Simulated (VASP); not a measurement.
Computed with optB86b-vdW, VASP's PBE PAW potentials (set 64) (plane waves; VASP).

A VASP calculation is set up with these files.

POSCAR:
```
EuS
1
    0.0000000000     2.8516316340     2.8516316340
    2.8516316340     0.0000000000     2.8516316340
    2.8516316340     2.8516316340     0.0000000000
Eu S
1 1
Direct
  0.0000000000   0.0000000000   0.0000000000
  0.5000000000   0.5000000000   0.5000000000
```

KPOINTS:
```
Automatic mesh
0
G
 8 8 8
```

INCAR:
```
! general
SYSTEM  =EuS
PREC    =Accurate
ENCUT   =520
LREAL   =F   ! projection in real space or not
LASPH   =T

! electronic loop
EDIFF   =1E-7
NELM    =100
ALGO    =Normal
LMAXMIX =6   ! l cut-off of mixed one-centre charges

! smearing
ISMEAR  =0
SIGMA   =0.05   ! width (eV)

! functional
GGA     =MK
LUSE_VDW=T
AGGAC   =0.0
PARAM1  =0.1234
PARAM2  =1.0

! ions
ISIF    =2   ! forces and stress, cell fixed

! output
LWAVE   =F
LCHARG  =F
```

POTCAR, in this order: Eu_2 S (PBE.64 set). Program: vasp_std.

Output

**OSZICAR**
```
       N       E                     dE             d eps       ncg     rms          rms(c)
DAV:   1     0.735174181085E+02    0.73517E+02   -0.60242E+03   662   0.114E+03
DAV:   2    -0.863578039737E+00   -0.74381E+02   -0.70052E+02   940   0.281E+02
DAV:   3    -0.711110898801E+01   -0.62475E+01   -0.60648E+01  1038   0.670E+01
DAV:   4    -0.721992907902E+01   -0.10882E+00   -0.10864E+00  1049   0.768E+00
DAV:   5    -0.722144140964E+01   -0.15123E-02   -0.15117E-02  1004   0.869E-01    0.167E+01
DAV:   6    -0.694755213869E+01    0.27389E+00   -0.83522E-01  1036   0.572E+00    0.115E+01
DAV:   7    -0.696330975200E+01   -0.15758E-01   -0.19506E-01  1113   0.307E+00    0.290E+00
DAV:   8    -0.696140001416E+01    0.19097E-02   -0.31962E-02  1033   0.124E+00    0.134E-01
DAV:   9    -0.696163513844E+01   -0.23512E-03   -0.79804E-04   816   0.250E-01    0.984E-02
DAV:  10    -0.696187372527E+01   -0.23859E-03   -0.39312E-04   781   0.146E-01    0.657E-02
DAV:  11    -0.696186859236E+01    0.51329E-05   -0.55991E-05  1044   0.629E-02    0.152E-02
DAV:  12    -0.696186947021E+01   -0.87785E-06   -0.31488E-06   826   0.148E-02    0.147E-02
DAV:  13    -0.696186976642E+01   -0.29621E-06   -0.41939E-07   835   0.607E-03    0.427E-03
DAV:  14    -0.696186976603E+01    0.38551E-09   -0.10904E-07   689   0.284E-03
   1 F= -.69618698E+01 E0= -.69618698E+01  d E =-.156206E-13
```

**OUTCAR**
```
------------------------ aborting loop because EDIFF is reached ----------------------------------------
  FORCE on cell =-STRESS in cart. coord.  units (eV):
  Direction    XX          YY          ZZ          XY          YZ          ZX
  --------------------------------------------------------------------------------------
  Total        1.2969244      1.2969244      1.2969244      0.0000000     -0.0000000      0.0000000
  in kB       44.8038127     44.8038127     44.8038127      0.0000000     -0.0000000      0.0000000
  external PRESSURE =      44.8038127 kB  Pullay stress =       0.0000000 kB
  volume of cell :       46.38
      direct lattice vectors                 reciprocal lattice vectors
     0.000000000  2.851631634  2.851631634    -0.175338215  0.175338215  0.175338215
     2.851631634  0.000000000  2.851631634     0.175338215 -0.175338215  0.175338215
     2.851631634  2.851631634  0.000000000     0.175338215  0.175338215 -0.175338215
  FREE ENERGIE OF THE ION-ELECTRON SYSTEM (eV)
  ---------------------------------------------------
  free  energy   TOTEN  =        -6.9618697660 eV

  energy  without entropy=       -6.9618697660  energy(sigma->0) =       -6.96186977
```
(Selected blocks of OUTCAR.)

The 4f electrons are frozen in the core of the lanthanide potential, so 4f levels, which can set the real gap, and their magnetism are missing.

The compound is EuS in the rock salt structure. This cell is one point of a volume scan, at 0.94 of the reference volume.
